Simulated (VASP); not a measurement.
# TmCdBr (P4/nmm) in VASP: notebook

Runs on TmCdBr. Level: PBE. Tasks: single point, relaxation of cell and atoms.

All numbers are computed with VASP 6.6.1; they aren't measurements. Logs are shortened: lines on timing, memory, paths and dates and some standing lists are left out, and cuts for length are marked.

## (1) The cell of the first run

It takes space group P4/nmm (No. 129, tetragonal). The conventional cell has a = 4.274 Å, b = 4.274 Å, c = 7.761 Å, α = 90.00°, β = 90.00°, γ = 90.00°. Tm (site symmetry -4m2) has 4 Cd at 2.62 Å and 4 Tm at 3.02 Å and 4 Br at 3.46 Å within 3.5 Å. Cd (site symmetry 4mm) has 4 Tm at 2.62 Å and 5 Br at 3.25 to 3.53 Å within 3.6 Å. Within 4.3 Å of Br (site symmetry 4mm) lie 6 Cd at 3.25 to 4.23 Å and 4 Tm at 3.46 Å and 8 Br at 3.82 to 4.27 Å.

The cell was built from a structure type or drawn by symmetry, and may not be a known phase.

## (2) Single point, PBE

INCAR reads:

```
SYSTEM = TmCdBr
PREC = Accurate ; ENCUT = 500
EDIFF = 1E-6 ; ISMEAR = 0
SIGMA = 0.1 ; LREAL = .False.
LASPH = .True. ; NELM = 200
ALGO = Normal ; ISIF = 2
LWAVE = .False. ; LCHARG = .False.
GGA = PE ; NBANDS = 37
GGA_COMPAT = .False. ; LMAXMIX = 6
```

KPOINTS reads:

```
regular mesh
0
Gamma
  4 4 2
  0 0 0
```

POSCAR reads:

```
TmCdBr
1.0
    4.2742106400      0.0000000000      0.0000000000
    0.0000000000      4.2742106400      0.0000000000
    0.0000000000      0.0000000000      7.7610671600
Tm Cd Br
2 2 2
Direct
    0.5000000000      0.5000000000      0.0000000000
    0.0000000000      0.0000000000      0.0000000000
    0.0000000000      0.5000000000      0.1949999900
    0.5000000000      0.0000000000      0.8050000100
    0.0000000000      0.5000000000      0.6499999800
    0.5000000000      0.0000000000      0.3500000200
```

Potentials or basis: VASP PAW PBE potentials, release 64 (Tm_3, Cd, Br), 4f in core.

Launch:

```console
> cat potpaw_PBE.64/Tm_3/POTCAR potpaw_PBE.64/Cd/POTCAR potpaw_PBE.64/Br/POTCAR > POTCAR
> mpirun -np 1 vasp_std > vasp.out
```

OUTCAR:

```text
SYSTEM = TmCdBr
   PREC = Accurate
   ENCUT = 500
   EDIFF = 1E-6
   ISMEAR = 0
   LREAL = .False.
   LASPH = .True.
   NELM = 200
   ISIF = 2
   GGA = PE

 ion  position               nearest neighbor table
   1  0.500  0.500  0.000-   3 2.62   4 2.62   4 2.62   3 2.62   2 3.02   2 3.02   2 3.02   2 3.02

   2  0.000  0.000  0.000-   3 2.62   4 2.62   3 2.62   4 2.62   1 3.02   1 3.02   1 3.02   1 3.02

   3  0.000  0.500  0.195-   1 2.62   2 2.62   2 2.62   1 2.62   6 3.25   6 3.25   6 3.25   6 3.25

   4  0.500  0.000  0.805-   1 2.62   2 2.62   1 2.62   2 2.62   5 3.25   5 3.25   5 3.25   5 3.25

   5  0.000  0.500  0.650-   4 3.25   4 3.25   4 3.25   4 3.25
   6  0.500  0.000  0.350-   3 3.25   3 3.25   3 3.25   3 3.25

  LATTYP: Found a simple tetragonal cell.
 ALAT       =     4.2742106400
 C/A-ratio  =     1.8157895840

  Lattice vectors:

 A1 = (   4.2742106400,   0.0000000000,   0.0000000000)
 A2 = (   0.0000000000,   4.2742106400,   0.0000000000)
 A3 = (   0.0000000000,   0.0000000000,   7.7610671600)

Analysis of symmetry for initial positions (statically):
=====================================================================
 Subroutine PRICEL returns:
 Original cell was already a primitive cell.

 Routine SETGRP: Setting up the symmetry group for a
 simple tetragonal supercell.

 Subroutine GETGRP returns: Found 16 space group operations
 (whereof  8 operations were pure point group operations)
 out of a pool of 16 trial point group operations.

The static configuration has the point symmetry D_2d.
 The point group associated with its full space group is D_4h.

Analysis of symmetry for dynamics (positions and initial velocities):
=====================================================================
 Subroutine PRICEL returns:
 Original cell was already a primitive cell.

 Routine SETGRP: Setting up the symmetry group for a
 simple tetragonal supercell.

 Subroutine GETGRP returns: Found 16 space group operations
 (whereof  8 operations were pure point group operations)
 out of a pool of 16 trial point group operations.

The dynamic configuration has the point symmetry D_2d.
 The point group associated with its full space group is D_4h.

 Subroutine INISYM returns: Found 16 space group operations
 (whereof  8 operations are pure point group operations),
 and found     1 'primitive' translations

----------------------------------------------------------------------------------------

                                     Primitive cell

  volume of cell :     141.7860

  direct lattice vectors                    reciprocal lattice vectors
     4.274210640  0.000000000  0.000000000     0.233961329  0.000000000  0.000000000
     0.000000000  4.274210640  0.000000000     0.000000000  0.233961329  0.000000000
     0.000000000  0.000000000  7.761067160     0.000000000  0.000000000  0.128848260

  length of vectors
     4.274210640  4.274210640  7.761067160     0.233961329  0.233961329  0.128848260

  position of ions in fractional coordinates (direct lattice)
     0.500000000  0.500000000  0.000000000
     0.000000000  0.000000000  0.000000000
     0.000000000  0.500000000  0.194999990
     0.500000000  0.000000000  0.805000010
     0.000000000  0.500000000  0.649999980
     0.500000000  0.000000000  0.350000020

  ion indices of the primitive-cell ions
   primitive index   ion index
                 1           1
                 2           2
                 3           3
                 4           4
                 5           5
                 6           6

----------------------------------------------------------------------------------------

 KPOINTS: regular mesh

Automatic generation of k-mesh.
 Grid dimensions read from file:
 generate k-points for:    4    4    2

 Generating k-lattice:

  Cartesian coordinates                     Fractional coordinates (reciprocal lattice)
     0.058490332  0.000000000  0.000000000     0.250000000  0.000000000  0.000000000
     0.000000000  0.058490332  0.000000000     0.000000000  0.250000000  0.000000000
     0.000000000  0.000000000  0.064424130     0.000000000  0.000000000  0.500000000

  Length of vectors
     0.058490332  0.058490332  0.064424130

  Shift w.r.t. Gamma in fractional coordinates (k-lattice)
     0.000000000  0.000000000  0.000000000

 Subroutine IBZKPT returns following result:
 ===========================================

 Found     12 irreducible k-points:

 Following reciprocal coordinates:
            Coordinates               Weight
  0.000000  0.000000  0.000000      1.000000
  0.250000  0.000000  0.000000      4.000000
  0.500000  0.000000  0.000000      2.000000
  0.250000  0.250000  0.000000      4.000000
  0.500000  0.250000  0.000000      4.000000
  0.500000  0.500000  0.000000      1.000000
  0.000000  0.000000  0.500000      1.000000
  0.250000  0.000000  0.500000      4.000000
  0.500000  0.000000  0.500000      2.000000
  0.250000  0.250000  0.500000      4.000000
  0.500000  0.250000  0.500000      4.000000
  0.500000  0.500000  0.500000      1.000000
   k-points           NKPTS =     12   k-points in BZ     NKDIM =     12   number of bands    NBANDS=     37
   number of dos      NEDOS =    301   number of ions     NIONS =      6
   total plane-waves  NPLWV =  61440
   dimension x,y,z NGX =    32 NGY =   32 NGZ =   60
   dimension x,y,z NGXF=    64 NGYF=   64 NGZF=  120
   ions per type =               2   2   2
   NGX,Y,Z   is equivalent  to a cutoff of  12.45, 12.45, 12.85 a.u.
   NGXF,Y,Z  is equivalent  to a cutoff of  24.89, 24.89, 25.70 a.u.
 SYSTEM =  TmCdBr
   PREC   = accura    normal or accurate (medium, high low for compatibility)
   ISTART =      0    job   : 0-new  1-cont  2-samecut
   ICHARG =      2    charge: 1-file 2-atom 10-const
   ISPIN  =      1    spin polarized calculation?
   LNONCOLLINEAR =      F non collinear calculations
   LSORBIT =      F    spin-orbit coupling
   LASPH  =      T    aspherical Exc in radial PAW
   ENCUT  =  500.0 eV  36.75 Ry    6.06 a.u.   7.79  7.79 14.15*2*pi/ulx,y,z
   NELM   =    200;   NELMIN=  2; NELMDL= -5     # of ELM steps
   EDIFF  = 0.1E-05   stopping-criterion for ELM
   LREAL  =      F    real-space projection
   EDIFFG = 0.1E-04   stopping-criterion for IOM
   NSW    =      0    number of steps for IOM
   IBRION =     -1    ionic relax: 0-MD 1-quasi-New 2-CG
   NFREE  =      0    steps in history (QN), initial steepest desc. (CG)
   ISIF   =      2    stress and relaxation
   ISYM   =      2    0-nonsym 1-usesym 2-fastsym
   POTIM  = 0.5000    time-step for ionic-motion
   TEBEG  =    0.0;   TEEND  =   0.0 temperature during run
   PSTRESS=    0.0 pullay stress
   NELECT =      56.0000    total number of electrons
   NUPDOWN=      -1.0000    fix difference up-down
   EMIN   =  10.00;   EMAX   =-10.00  energy-range for DOS
   EFERMI =   0.00;   METHOD = LEGACY
   ISMEAR =     0;   SIGMA  =   0.10  broadening in eV -4-tet -1-fermi 0-gaus
   EFERMI_NEDOS =   21; number of points for ismear=-14 and -15
   IALGO  =     38    algorithm
   IMIX   =      4    mixing-type and parameters
     AMIX     =   0.40;   BMIX     =  1.00
     AMIX_MAG =   1.60;   BMIX_MAG =  1.00
  volume/ion in A,a.u.               =      23.63       159.47
  Fermi-wavevector in a.u.,A,eV,Ry     =   1.201138  2.269823 19.629583  1.442734
  Thomas-Fermi vector in A             =   2.336955
   LORBIT       =      0    0 simple, 1 ext, 2 COOP (PROOUT), +10 PAW based schemes
   GGA     = PE    functional components
   LHFCALC =     F    Hartree Fock is set to
   AEXX    =    0.0000 exact exchange contribution
   IVDW    =     0    specifies the selected vdW correction
   LEPSILON=     F    determine dielectric tensor
   LRPA    =     F    only Hartree local field effects (RPA)
 non-spin polarized calculation
 Gauss-broadening in eV      SIGMA  =   0.10
  energy-cutoff  :      500.00
  volume of cell :      141.79
 maximum number of plane-waves:      3640
 NGX is ok and might be reduce to    32
   NGX = 15   NGY = 15   NGZ = 29

 number of electron      55.9999999 magnetization

 Free energy of the ion-electron system (eV)
  ---------------------------------------------------
  ext. energy  EPLUGINS =         0.00000000
  ---------------------------------------------------
  free energy    TOTEN  =       -10.43706984 eV

  energy without entropy =      -10.42017976  energy(sigma->0) =      -10.42862480

 E-fermi :   4.0956     XC(G=0): -10.1480

 val. band max:        4.0278981021   @ k =   0.0000   0.0000   0.5000
 cond. band min:       4.1189968391   @ k =   0.5000   0.0000   0.5000
 fundamental gap:      0.0910987369
 Fermi energy:         4.0955810508

 k-point     1 :       0.0000    0.0000    0.0000
  band No.  band energies     occupation
      1     -22.0854      2.00000
      2     -22.0854      2.00000
      3     -21.9172      2.00000
      4     -21.6268      2.00000
      5     -21.0664      2.00000
      6     -21.0664      2.00000
[... 29 lines left out ...]
     36       8.5786      0.00000
     37       8.5787      0.00000

 k-point     2 :       0.2500    0.0000    0.0000
  band No.  band energies     occupation
      1     -21.9667      2.00000
      2     -21.9476      2.00000
      3     -21.8695      2.00000
      4     -21.6641      2.00000
      5     -21.2506      2.00000
      6     -21.2284      2.00000
[... 29 lines left out ...]
     36       7.8209      0.00000
     37       8.3890      0.00000

 k-point     3 :       0.5000    0.0000    0.0000
  band No.  band energies     occupation
      1     -21.7617      2.00000
      2     -21.7617      2.00000
      3     -21.6406      2.00000
      4     -21.6406      2.00000
      5     -21.5999      2.00000
      6     -21.5999      2.00000
[... 29 lines left out ...]
     36       6.7276      0.00000
     37       7.4557      0.00000
[... 281 lines left out ...]
 k-point    11 :       0.5000    0.2500    0.5000
  band No.  band energies     occupation
      1     -22.0753      2.00000
      2     -22.0753      2.00000
      3     -21.7550      2.00000
      4     -21.7550      2.00000
      5     -21.1512      2.00000
      6     -21.1512      2.00000
[... 29 lines left out ...]
     36       7.1438      0.00000
     37       7.8809      0.00000

 k-point    12 :       0.5000    0.5000    0.5000
  band No.  band energies     occupation
      1     -22.2596      2.00000
      2     -22.2596      2.00000
      3     -21.7485      2.00000
      4     -21.7485      2.00000
      5     -20.9526      2.00000
      6     -20.9526      2.00000
[... 29 lines left out ...]
     36       6.8185      0.00000
     37       7.5844      0.00000

------------------------ aborting loop because EDIFF is reached ----------------------------------------

  FORCE on cell =-STRESS in cart. coord.  units (eV):
  Direction    XX          YY          ZZ          XY          YZ          ZX
  --------------------------------------------------------------------------------------
  -------------------------------------------------------------------------------------
  Total       23.2661040     23.2661040     14.6835864      0.0000000     -0.0000000      0.0000000
  in kB      262.9062817    262.9062817    165.9240894      0.0000000     -0.0000000      0.0000000
  external PRESSURE =     230.5788843 kB  Pullay stress =       0.0000000 kB

 VOLUME and BASIS-vectors are now :
 -----------------------------------------------------------------------------
  energy-cutoff  :      500.00
  volume of cell :      141.79
      direct lattice vectors                 reciprocal lattice vectors
     4.274210640  0.000000000  0.000000000     0.233961329  0.000000000  0.000000000
     0.000000000  4.274210640  0.000000000     0.000000000  0.233961329  0.000000000
     0.000000000  0.000000000  7.761067160     0.000000000  0.000000000  0.128848260

 POSITION                                       TOTAL-FORCE (eV/Angst)
 -----------------------------------------------------------------------------------
      2.13711      2.13711      0.00000         0.000000     -0.000000     -0.000000
      0.00000      0.00000      0.00000         0.000000      0.000000     -0.000000
      0.00000      2.13711      1.51341         0.000000      0.000000      5.753048
      2.13711      0.00000      6.24766         0.000000     -0.000000     -5.753048
      0.00000      2.13711      5.04469         0.000000     -0.000000      0.529476
      2.13711      0.00000      2.71637         0.000000     -0.000000     -0.529476
 -----------------------------------------------------------------------------------
    total drift:                                0.000000     -0.000000      0.000000

  FREE ENERGIE OF THE ION-ELECTRON SYSTEM (eV)
  ---------------------------------------------------
  free  energy   TOTEN  =       -10.4370698386 eV

  energy  without entropy=      -10.4201797556  energy(sigma->0) =      -10.42862480
```

Wall time 48 s (1 thread of Intel Xeon Platinum 8259CL at 2.50GHz (Skylake/Cascade Lake), shared host); peak memory 0.26 GiB.

Results:

```
Free energy            : -10.4371 eV
Pressure               : 23.1 GPa
Largest force          : 5.753 eV/Å
Band gap on the k mesh : zero (bands 28 and 29 overlap by 1.17 eV)
```

Forces on the atoms (eV/Å):
```
Tm   0.000  0.000  0.000
Tm   0.000  0.000  0.000
Cd   0.000  0.000  5.753
Cd   0.000  0.000 -5.753
Br   0.000  0.000  0.529
Br   0.000  0.000 -0.529
```

Caveat: the k points lie up to 0.40 Å⁻¹ apart, too coarse for converged energies and pressures of a metal; spin-orbit coupling is left out, which moves the levels of the heavy elements; the 4f electrons are frozen in the core, so they carry no moment and show no levels; the run has no spin polarisation; forces of over 1 eV/Å act on the atoms, so gaps and moduli don't describe the material at rest. Spin polarisation is off, so any magnetic state and its effect on volume and gap are missing.

## (3) Single point, PBE

This run uses another cell than the first one, of 28.81 Å³/atom.

INCAR reads:

```
SYSTEM = TmCdBr
PREC = Accurate ; ENCUT = 500
EDIFF = 1E-6 ; ISMEAR = 0
SIGMA = 0.1 ; LREAL = .FALSE.
LASPH = .TRUE. ; NELM = 200
ALGO = Normal ; ISIF = 2
LWAVE = .FALSE. ; LCHARG = .FALSE.
GGA = PE ; NBANDS = 37
GGA_COMPAT = .FALSE. ; LMAXMIX = 6
```

KPOINTS reads:

```
regular mesh
0
G
  4 4 4
  0 0 0
```

POSCAR reads:

```
TmCdBr
1.0
    4.8405501044      0.0000000000      0.0000000000
    0.0000000000      4.8405501044      0.0000000000
    0.0000000000      0.0000000000      7.3770563755
Tm Cd Br
2 2 2
Direct
    0.5000000000      0.5000000000      0.0000000000
    0.0000000000      0.0000000000      0.0000000000
    0.0000000000      0.5000000000      0.2837726953
    0.5000000000      0.0000000000      0.7162273047
    0.0000000000      0.5000000000      0.7118024697
    0.5000000000      0.0000000000      0.2881975303
```

Potentials or basis: VASP PAW PBE potentials, release 64 (Tm_3, Cd, Br), 4f in core.

Launch:

```console
> cat potpaw_PBE.64/Tm_3/POTCAR potpaw_PBE.64/Cd/POTCAR potpaw_PBE.64/Br/POTCAR > POTCAR
> mpirun -np 1 vasp_std > vasp.out
```

Run time: 88 s. Hardware: 1 thread of Intel Xeon Platinum 8259CL at 2.50GHz (Skylake/Cascade Lake), shared host; peak memory 0.31 GiB.

The run converged. Its results:

| Quantity | Value |
| --- | --- |
| Free energy | -15.9750 eV |
| Pressure | 0.3 GPa |
| Largest force | 0.038 eV/Å |
| Band gap on the k mesh | zero (bands 28 and 29 overlap by 0.36 eV) |

Forces in eV/Å, atoms in the order of the input:
```
Tm   0.000  0.000  0.000
Tm   0.000  0.000  0.000
Cd   0.000  0.000  0.038
Cd   0.000  0.000 -0.038
Br   0.000  0.000  0.024
Br   0.000  0.000 -0.024
```

Stress tensor (GPa, compression positive):
```
 0.54  0.00  0.00
 0.00  0.54  0.00
 0.00  0.00 -0.14
```

Levels at points of the mesh, in eV from the Fermi level:
```
           k point  band 24  band 25  band 26  band 27  band 28  band 29  band 30  band 31  band 32  band 33
(0.00, 0.00, 0.00)    -4.82    -4.61    -3.80    -0.30    -0.11     1.02     1.25     1.25     1.33     2.20
(0.50, 0.00, 0.00)    -4.51    -2.24    -2.24    -0.12    -0.12     0.39     0.39     1.16     1.16     1.87
(0.50, 0.50, 0.00)    -4.94    -3.48    -3.48    -0.60    -0.60     1.51     1.51     1.91     1.91     2.02
(0.00, 0.00, 0.50)    -4.61    -3.20    -2.90    -1.15    -0.65    -0.30     1.23     1.46     1.46     2.26
(0.50, 0.00, 0.50)    -4.53    -2.01    -2.01    -0.73    -0.73     0.40     0.40     0.48     0.48     2.12
(0.50, 0.50, 0.50)    -5.13    -3.41    -3.41    -0.55    -0.55     1.39     1.39     1.69     1.69     1.80
```

Caveat: spin-orbit coupling is left out, which moves the levels of the heavy elements; the 4f electrons are frozen in the core, so they carry no moment and show no levels; the run has no spin polarisation. Spin polarisation is off, so any magnetic state and its effect on volume and gap are missing.

(Continued in part 2 of 2.)
